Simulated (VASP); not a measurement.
The input files of a VASP run:

### INCAR
```
SYSTEM = EuO
PREC = Accurate
ENCUT = 520
EDIFF = 1E-6
NELM = 60
ALGO = Normal
LREAL = .FALSE.
LASPH = .TRUE.
ISMEAR = 0
SIGMA = 0.05
GGA = PE
LMAXMIX = 6
LWAVE = .FALSE.
LCHARG = .FALSE.
ISIF = 2
```

**KPOINTS**
```
Automatic mesh
0
Gamma
7 7 7
0 0 0
```

**POSCAR**
```
EuO
1
    0.0000000000     2.5700000000     2.5700000000
    2.5700000000     0.0000000000     2.5700000000
    2.5700000000     2.5700000000     0.0000000000
Eu O
1 1
Direct
  0.0000000000   0.0000000000   0.0000000000
  0.5000000000   0.5000000000   0.5000000000
```

POTCAR, in this order: O Eu_2 (PBE.64 set). Program: vasp_std.

The resulting files:

File standard output:
```
 POSCAR found type information on POSCAR EuO
 POSCAR found :  2 types and       2 ions
 Reading from existing POTCAR
 Reading from existing POTCAR
 WARNING: type information on POSCAR and POTCAR are incompatible
 POTCAR overwrites the type information in POSCAR
 typ   1 type information:  Eu O
 WARNING: type information on POSCAR and POTCAR are incompatible
 POTCAR overwrites the type information in POSCAR
 typ   2 type information:  O  Eu
 LDA part: xc-table for (Slater+PW92), standard interpolation
 POSCAR, INCAR and KPOINTS ok, starting setup
 WAVECAR not read
 entering main loop
       N       E                     dE             d eps       ncg     rms          rms(c)
DAV:   1     0.710306494022E+02    0.71031E+02   -0.60530E+03   472   0.120E+03
DAV:   2    -0.770313336915E+01   -0.78734E+02   -0.72055E+02   675   0.293E+02
DAV:   3    -0.149467634970E+02   -0.72436E+01   -0.71373E+01   678   0.827E+01
DAV:   4    -0.150571344601E+02   -0.11037E+00   -0.11015E+00   726   0.802E+00
DAV:   5    -0.150575836140E+02   -0.44915E-03   -0.44893E-03   656   0.431E-01    0.138E+01
DAV:   6    -0.132515050629E+02    0.18061E+01   -0.13695E+01   690   0.286E+01    0.141E+01
DAV:   7    -0.131252328653E+02    0.12627E+00   -0.71583E-01   674   0.757E+00    0.834E+00
DAV:   8    -0.131325243219E+02   -0.72915E-02   -0.84675E-02   669   0.399E+00    0.661E-01
DAV:   9    -0.131321336871E+02    0.39063E-03   -0.29744E-03   578   0.569E-01    0.106E-01
DAV:  10    -0.131326388716E+02   -0.50518E-03   -0.69457E-04   640   0.302E-01    0.990E-02
DAV:  11    -0.131326609599E+02   -0.22088E-04   -0.64641E-05   684   0.104E-01    0.295E-02
DAV:  12    -0.131326665081E+02   -0.55482E-05   -0.97346E-06   491   0.282E-02    0.210E-03
DAV:  13    -0.131326666307E+02   -0.12258E-06   -0.14715E-07   382   0.484E-03
   1 F= -.13132667E+02 E0= -.13132667E+02  d E =-.327708E-12
```

File OUTCAR:
```
------------------------ aborting loop because EDIFF is reached ----------------------------------------
  FORCE on cell =-STRESS in cart. coord.  units (eV):
  Direction    XX          YY          ZZ          XY          YZ          ZX
  --------------------------------------------------------------------------------------
  Total       -1.8163142     -1.8163142     -1.8163142      0.0000000      0.0000000     -0.0000000
  in kB      -85.7180313    -85.7180313    -85.7180313      0.0000000      0.0000000     -0.0000000
  external PRESSURE =     -85.7180313 kB  Pullay stress =       0.0000000 kB
  volume of cell :       33.95
      direct lattice vectors                 reciprocal lattice vectors
     0.000000000  2.570000000  2.570000000    -0.194552529  0.194552529  0.194552529
     2.570000000  0.000000000  2.570000000     0.194552529 -0.194552529  0.194552529
     2.570000000  2.570000000  0.000000000     0.194552529  0.194552529 -0.194552529
  FREE ENERGIE OF THE ION-ELECTRON SYSTEM (eV)
  ---------------------------------------------------
  free  energy   TOTEN  =       -13.1326666307 eV

  energy  without entropy=      -13.1326666307  energy(sigma->0) =      -13.13266663
```
(Selected blocks of OUTCAR.)

From input and log, find the fault in this run and mend it.

The cause: POTCAR lists the elements in another order than POSCAR. The run ends without an error. Against the sound run, the pressure hardly moves; the band gap hardly moves. To mend it, use POTCAR Eu_2 O of the PBE.64 set.

The mended run (PBE GGA, plane waves, VASP's PBE PAW potentials (set 64)) converges, and its OSZICAR ends with
```
   1 F= -.13132666E+02 E0= -.13132666E+02  d E =-.167620E-11
```

The compound is EuO in the rock salt structure. The cell was not relaxed at this level. The 4f electrons are frozen in the core of the lanthanide potential, so 4f levels, which can set the real gap, and their magnetism are missing.
